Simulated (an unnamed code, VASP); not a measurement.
## Two plane-wave programs on AlGa3Sb4

```xyz
8
Lattice="6.2164 0.0000 0.0000 0.0000 6.2164 0.0000 0.0000 0.0000 6.2164" Properties=species:S:1:pos:R:3 pbc="T T T"
Al    3.1082    3.1082    3.1082
Ga    3.1082    0.0000    0.0000
Ga    0.0000    3.1082    0.0000
Ga    0.0000    0.0000    3.1082
Sb    4.6629    4.6629    1.5536
Sb    4.6629    1.5536    4.6629
Sb    1.5536    4.6629    4.6629
Sb    1.5536    1.5536    1.5536
```

Alike in both runs: functional PBE; k mesh 6 × 6 × 6; occupations gaussian, width 0.01 eV; no spin polarisation.

The unnamed code relaxed the structure, and its values are those at the end. VASP's run is a single point on that final structure, the one shown.

|  | VASP | unnamed code |
| --- | --- | --- |
| version | VASP 6.6.1 | unnamed code |
| potentials or method | VASP PAW PBE potentials, release 64 (Al, Ga_d, Sb) | scalar-relativistic, plane waves, PAW |
| plane-wave cutoff (eV) | 520 | 420 |
| valence electrons in the cell | 62 | 102 |

|  | VASP | unnamed code | unnamed code less VASP |
| --- | --- | --- | --- |
| gap on the k mesh at the Fermi level (eV) | 0.06 | 0.05 | -0.001 |
| least direct gap on the mesh (eV) | 0.06 | 0.05 | -0.001 |
| pressure (GPa) | 0.1 | 0.0 | -0.10 |
| rms of the force components (eV/Å) | 0.004 | 0.000 | -0.0037 |

With one functional, cell and mesh, what is left measures potentials, basis and numerics. The two sets of potentials don't hold the same shells in valence.

Caveats: spin-orbit coupling is left out, which moves the levels of the heavy elements.

Time and hardware:

|  | unnamed code | VASP |
| --- | --- | --- |
| wall time | 64 s | not given |
| run on | 1 thread | 1 core |
| processor | Intel Xeon 6975P-C (Granite Rapids) | AMD EPYC 7R13 |
| launch command | `dft run input.yaml --threads 1 --pin off --max-ram 2560MiB --backend cpu --events-out ev --progress --plain --runs-dir out` | `mpirun -np 1 vasp_std > vasp.out` |

Each run was timed once on a host shared with other jobs, which can slow it. The unnamed code's time covers its whole relaxation, of 4 steps. The unnamed code was a development build. These times show the scale of the cost.
